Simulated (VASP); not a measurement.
Crystal: MgCl2.

```xyz
3
Lattice="4.4481 0.0000 0.0000 0.0000 4.4481 0.0000 0.0000 0.0000 3.3157" Properties=species:S:1:pos:R:3 pbc="T T T"
Mg    0.0000    0.0000    0.0000
Cl    2.2240    0.0000    1.6579
Cl    0.0000    2.2240    1.6579
```

The cell was built by a generator and needn't be a form met in nature.

| Item | Value |
| --- | --- |
| Program | VASP 6.6.1 |
| Task | relaxation of cell and atoms |
| Functional | RPBE |
| Potentials or basis | VASP PAW PBE potentials, release 64 (Mg, Cl) |
| Cutoff | 600 eV |
| Occupations | methfessel-paxton 2, width 0.01 eV |
| Spin | no spin polarisation |

At the start: pressure 1.7 GPa; volume 21.87 Å³/atom.

Q: How do energy, volume and symmetry change on relaxing?

A: Over 7 steps the energy falls by 4.5 meV/atom and the volume is 22.73 Å³/atom (+3.9 %); space group P4/mmm (No. 123, to 0.05 Å).

The path:
```tsv
step	energy change (eV)	largest force (eV/Å)	pressure (GPa)	volume (Å³)
1	0.0000	0.0000	1.75	65.60
2	-0.0134	0.0000	0.18	67.89
3	-0.0135	0.0000	0.00	68.18
4	-0.0135	0.0000	0.03	68.13
5	-0.0136	0.0000	0.03	68.14
6	-0.0136	0.0000	0.02	68.14
7	-0.0136	0.0000	0.00	68.18
```

Final structure:
```
Mg Cl
1.0
     4.50526    0.00000    0.00000
     0.00000    4.50526    0.00000
     0.00000    0.00000    3.35889
Mg Cl
1 2
Direct
  0.00000 0.00000 0.00000
  0.50000 0.00000 0.50000
  0.00000 0.50000 0.50000
```

Caveat: the PAW data sets were made with another functional, which shifts forces and pressure a little.

Cost: the RPBE cell relaxation behind this (3 atoms in its input) took 62 s on one MPI rank of Intel Xeon Platinum 8259CL (Skylake/Cascade Lake). Command: `mpirun -np 1 vasp_std > vasp.out`. The host was shared with other jobs.
